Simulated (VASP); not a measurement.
These are LDA (Ceperley-Alder, Perdew-Zunger), VASP's LDA PAW potentials (set 64) (plane waves; VASP) values and carry that method's errors.

A VASP calculation is set up with these files.

### KPOINTS
```
kpoints
0
G
  11 11 11
0 0 0
```

**INCAR**
```
SYSTEM=AlRu
PREC=Accurate; ENCUT=400; LREAL=F
LASPH=T
EDIFF=1E-6; NELM=100; ALGO=Normal
LMAXMIX=4
ISMEAR=1; SIGMA=0.1
IBRION=2; NSW=60; ISIF=3
EDIFFG=-0.01
LWAVE=F; LCHARG=F
```

### POSCAR
```
AlRu
1.0
  2.9551168330   0.0000000000   0.0000000000
  0.0000000000   2.9551168330   0.0000000000
  0.0000000000   0.0000000000   2.9551168330
Al Ru
1 1
Cartesian
  0.0000000000   0.0000000000   0.0000000000
  1.4775584165   1.4775584165   1.4775584165
```

POTCAR, in this order: Al Ru_pv (LDA.64 set). Program: vasp_std.

Problem. Estimate the energy per atom (σ→0) and band gap (on the k-mesh).

Solution. 
```json
{
 "energy per atom (σ→0)": "-8.086 eV/atom",
 "band gap (on the k-mesh)": "none (metal, semimetal or under 0.01 eV)"
}
```

**OSZICAR**
```
...
   2 F= -.16172251E+02 E0= -.16171862E+02  d E =0.217471E-04
       N       E                     dE             d eps       ncg     rms          rms(c)
DAV:   1    -0.161728882176E+02   -0.63767E-03   -0.90441E-03  1372   0.136E+00    0.224E-01
DAV:   2    -0.161723388502E+02    0.54937E-03   -0.35533E-03  1396   0.718E-01    0.803E-02
DAV:   3    -0.161722829702E+02    0.55880E-04   -0.18767E-04  1408   0.162E-01    0.181E-02
DAV:   4    -0.161722822247E+02    0.74553E-06   -0.17722E-05  1400   0.306E-02    0.402E-03
DAV:   5    -0.161722822851E+02   -0.60397E-07   -0.49152E-07   832   0.747E-03
   3 F= -.16172282E+02 E0= -.16171894E+02  d E =-.984978E-05
```

The structure comes from a computed database's AlRu entry (Pm-3m); how it stands against other phases isn't given here. This run relaxes it. Symmetry was kept, so distortions that lower it aren't found. The start is the result of an earlier pass. The electron count is odd and the run is not spin-polarised, which forces a metal.
